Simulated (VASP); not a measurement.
A convergence study with VASP on MoTe2 (2H layered): a few settings are varied, all else stays as given below, so the limit is that of these other settings. The cell's lengths are 1 % over those of the tabulated start and one atom is moved, so it is off equilibrium.

```
CELL_PARAMETERS angstrom
      1.77760    -3.07889     0.00000
      1.77760     3.07889     0.00000
      0.00000     0.00000    14.09960
ATOMIC_POSITIONS crystal
  Te 0.33333 0.66667 0.87900
  Te 0.66667 0.33333 0.37900
  Te 0.66667 0.33333 0.12100
  Te 0.33333 0.66667 0.62100
  Mo 0.33333 0.66667 0.25000
  Mo 0.68371 0.35038 0.75000
```

Method: PBE GGA, VASP's PBE PAW potentials (set 64) (plane waves; VASP). The last row used: LREAL = Auto, 600 eV cut-off, 6×6×2 Γ-centred mesh, Gaussian smearing of 0.050 eV, potentials Te Mo_sv.

```csv
setting,E (eV/atom),pressure (GPa),largest force (eV/Å),plane waves
"ENCUT = 300, LREAL = .FALSE., PREC = Normal",-6.0002,-0.04,0.793,1839
"ENCUT = 400, LREAL = .FALSE., PREC = Normal",-5.9999,-0.16,0.793,2836
"ENCUT = 500, LREAL = .FALSE., PREC = Normal",-6.0004,0.04,0.792,3976
"ENCUT = 600, LREAL = .FALSE., PREC = Normal",-6.0004,0.01,0.792,5211
"ENCUT = 300, LREAL = .FALSE., PREC = Accurate",-6.0002,-0.04,0.792,1839
"ENCUT = 400, LREAL = .FALSE., PREC = Accurate",-5.9999,-0.16,0.793,2836
"ENCUT = 500, LREAL = .FALSE., PREC = Accurate",-6.0004,0.04,0.792,3976
"ENCUT = 600, LREAL = .FALSE., PREC = Accurate",-6.0004,0.01,0.792,5211
"ENCUT = 300, LREAL = Auto, PREC = Normal",-5.9999,-0.11,0.793,1839
"ENCUT = 400, LREAL = Auto, PREC = Normal",-5.9996,-0.14,0.793,2836
"ENCUT = 500, LREAL = Auto, PREC = Normal",-6.0012,0.09,0.792,3976
"ENCUT = 600, LREAL = Auto, PREC = Normal",-6.0008,0.07,0.791,5211
"ENCUT = 300, LREAL = Auto, PREC = Accurate",-6.0007,-0.04,0.792,1839
"ENCUT = 400, LREAL = Auto, PREC = Accurate",-6.0001,-0.10,0.793,2836
"ENCUT = 500, LREAL = Auto, PREC = Accurate",-6.0009,0.02,0.792,3976
"ENCUT = 600, LREAL = Auto, PREC = Accurate",-6.0008,-0.02,0.791,5211
```

Left out are rungs that failed or repeat a setting and relaxations that didn't move; long series are thinned to 24 rows.

The compound is MoTe2 in the 2H layered structure. The cell was not relaxed at this level, it is distorted from the ideal structure.
